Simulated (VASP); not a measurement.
VASP runs on PbTiO$_{3}$ share one base input (PBE GGA, plane waves, VASP's PBE PAW potentials (set 64)) and change the settings named in each case.

### KPOINTS
```
K-points
0
gamma
5 5 1
0 0 0
```

### INCAR
```
ENCUT = 400
LCHARG = .FALSE.
EDIFF = 1E-6
LMAXMIX = 4
LWAVE = .FALSE.
LREAL = .FALSE.   # projection in real space or not
ISMEAR = 0
PREC = Accurate
GGA = PE   # PBE
SIGMA = 0.05
NELM = 100   # most electronic steps
ALGO = Normal
LASPH = .TRUE.
SYSTEM = PbTiO3
ISIF = 2
```

File POSCAR:
```
PbTiO3
1
    3.9588900000     0.0000000000     0.0000000000
    0.0000000000     3.9588900000     0.0000000000
    0.0000000000     0.0000000000    20.6898000000
Ti Pb O
2 2 6
Direct
  0.5000000000   0.5000000000   0.4462440000
  0.5000000000   0.5000000000   0.6468260000
  0.0000000000   0.0000000000   0.3383310000
  0.0000000000   0.0000000000   0.5389130000
  0.5000000000   0.5000000000   0.3607960000
  0.0000000000   0.5000000000   0.4610870000
  0.5000000000   0.0000000000   0.4610870000
  0.5000000000   0.5000000000   0.5613780000
  0.0000000000   0.5000000000   0.6616690000
  0.5000000000   0.0000000000   0.6616690000
```

POTCAR, in this order: Ti_sv Pb_d O (PBE.64 set). Program: vasp_std.

```json
[
 {"change": "base run", "E(σ→0) (eV/atom)": "-7.2286", "largest force (eV/Å)": "2.362", "−TS (eV)": "-0.0126"},
 {"change": "GGA removed, POTCAR Ti_sv Pb_d O (LDA.64 set)", "E(σ→0) (eV/atom)": "-7.9261", "largest force (eV/Å)": "2.285", "−TS (eV)": "-0.0118"},
 {"change": "GGA_COMPAT = .FALSE., LNONCOLLINEAR = .TRUE., LSORBIT = .TRUE., MAGMOM = 0.0 0.0 0.0 0.0 0.0 0.0 0.0 0.0 0.0 0.0 0.0 0.0 0.0 0.0 0.0 0.0 0.0 0.0 0.0 0.0 0.0 0.0 0.0 0.0 0.0 0.0 0.0 0.0 0.0 0.0, program vasp_ncl", "E(σ→0) (eV/atom)": "-7.3176", "largest force (eV/Å)": "2.026", "−TS (eV)": "-0.0127"},
 {"change": "KPOINTS 4×4×1 Γ-centred mesh", "E(σ→0) (eV/atom)": "-7.2328", "largest force (eV/Å)": "2.394", "−TS (eV)": "-0.0141"},
 {"change": "LDAU = .TRUE., LDAUJ = 0 0 0, LDAUL = 2 -1 -1, LDAUTYPE = 2, LDAUU = 8.0 0 0", "E(σ→0) (eV/atom)": "-6.1606", "largest force (eV/Å)": "4.363", "−TS (eV)": "-0.0116"}
]
```
 Energies of different potentials or functionals have different zeros.  The cell holds a wide vacuum, so values per volume refer to the whole cell. Unless said otherwise, spin-orbit coupling is left out, though it shifts the bands of the heavy elements here.

Left out are runs that ran out of time, are held back, or changed the cell or the kind of run, fixed moments of cells without a moment, rows past the twelfth, gaps on odd meshes, pressures of charged cells and columns that move by less than the noise.

The cell is a hypothetical slab two unit cells thick, cut from a generated tetragonal perovskite and not relaxed, hence the large forces. It ends in PbO below and TiO$_{2}$ above and is polar along z. No dipole correction was used, so the periodic images' field also enters the energies and forces. All runs are without spin polarisation.
